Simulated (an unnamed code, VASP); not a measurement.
**Ta2NF2: VASP beside the unnamed code**

File INCAR:

```
SYSTEM = Ta2NF2
PREC     = Accurate       ! precision mode
ENCUT    = 520            ! plane-wave cutoff, eV
EDIFF    = 1E-7           ! SCF threshold, eV
ISMEAR   = 0              ! smearing method
SIGMA    = 0.1            ! smearing width, eV
LREAL    = .False.        ! projectors in reciprocal space
LASPH    = .True.         ! aspherical terms in the spheres
NELM     = 100            ! most SCF steps
ALGO     = Normal         ! electronic algorithm
ISIF     = 2              ! what is computed and relaxed
LWAVE    = .False.        ! write WAVECAR
LCHARG   = .True.         ! write CHGCAR
LDIPOL   = .True.       
IDIPOL   = 3            
DIPOL    = 0.5 0.5 0.500
GGA      = PE             ! functional
IVDW     = 12             ! dispersion correction
LELF     = .True.         ! ELF
LVHAR    = .True.       
LVACPOTAV= .True.       
NBANDS   = 28             ! bands
```

Contents of KPOINTS:

```
Automatic mesh
0
Gamma
  12 12 1
  0 0 0
```

File POSCAR:

```
Ta2NF2
1.0
    3.2803896325      0.0000000000      0.0000000000
   -1.6401948162      2.8409007560      0.0000000000
    0.0000000000      0.0000000000     34.0000000000
Ta N F
2 1 2
Direct
    0.3333333333      0.6666666667      0.5292596119
    0.6666666667      0.3333333333      0.4707403881
    0.0000000000      0.0000000000      0.5000000000
    0.6666666667      0.3333333333      0.5685870668
    0.3333333333      0.6666666667      0.4314129332
```

Input for the unnamed code:

```yaml
crystal:
  lattice:
    - [3.2803896325, 0.0, 0.0]
    - [-1.6401948162, 2.840900756, 0.0]
    - [0.0, 0.0, 34.0]
  atoms:
    - { symbol: Ta, position: [0.3333333333, 0.6666666667, 0.5292596119] }
    - { symbol: Ta, position: [0.6666666667, 0.3333333333, 0.4707403881] }
    - { symbol: "N", position: [0.0, 0.0, 0.5] }
    - { symbol: F, position: [0.6666666667, 0.3333333333, 0.5685870668] }
    - { symbol: F, position: [0.3333333333, 0.6666666667, 0.4314129332] }
  periodic: [true, true, false]
basis:
  ecutwfc: 420
kpoints:
  mp_grid: { grid: [12, 12, 1] }
  band_path:
    path:
      - [0, 0, 0]
      - [0.5, 0, 0]
      - [0.333333333333, 0.333333333333, 0]
      - [0, 0, 0]
    npoints: 16
hamiltonian:
  xc: pbe
  dispersion: d3bj
scf:
  occupations: { method: gaussian, width: 0.1 }
output:
  forces: true
  stress: true
  eigenvalues: true
  populations: true
  dos: { projected: true, de: 0.02, nscf_kmesh: { grid: [24, 24, 1] } }
  bader: true
```

Alike in both runs: task single point; functional PBE; dispersion D3(BJ); k mesh 12 × 12 × 1; occupations gaussian, width 0.1 eV; no spin polarisation.

```csv
,VASP,unnamed code
version,VASP 6.6.1,unnamed code
potentials or method,"VASP PAW PBE potentials, release 64 (Ta_pv, N, F)","scalar-relativistic, plane waves, PAW"
plane-wave cutoff (eV),520,420
valence electrons in the cell,41,45
```

|  | VASP | unnamed code | unnamed code less VASP |
| --- | --- | --- | --- |
| gap on the k mesh at the Fermi level (eV) | none | none | - |
| rms of the force components (eV/Å) | 0.018 | 0.000 | -0.0176 |
| dispersion energy (meV/atom) | -203.6 | -203.5 | +0.03 |
| work function, face that differs most (eV) | 3.63 | 3.58 | -0.042 |

Atom by atom the forces differ by 0.018 eV/Å (rms over components). A gap of «none» marks a metal or a gap that the smearing closes. The two sets of potentials don't hold the same shells in valence.

Caveats: an odd number of electrons without spin polarisation forces a metal; a magnetic or distorted state may lie lower. Spin-orbit coupling is left out, which matters for the levels of Ta.
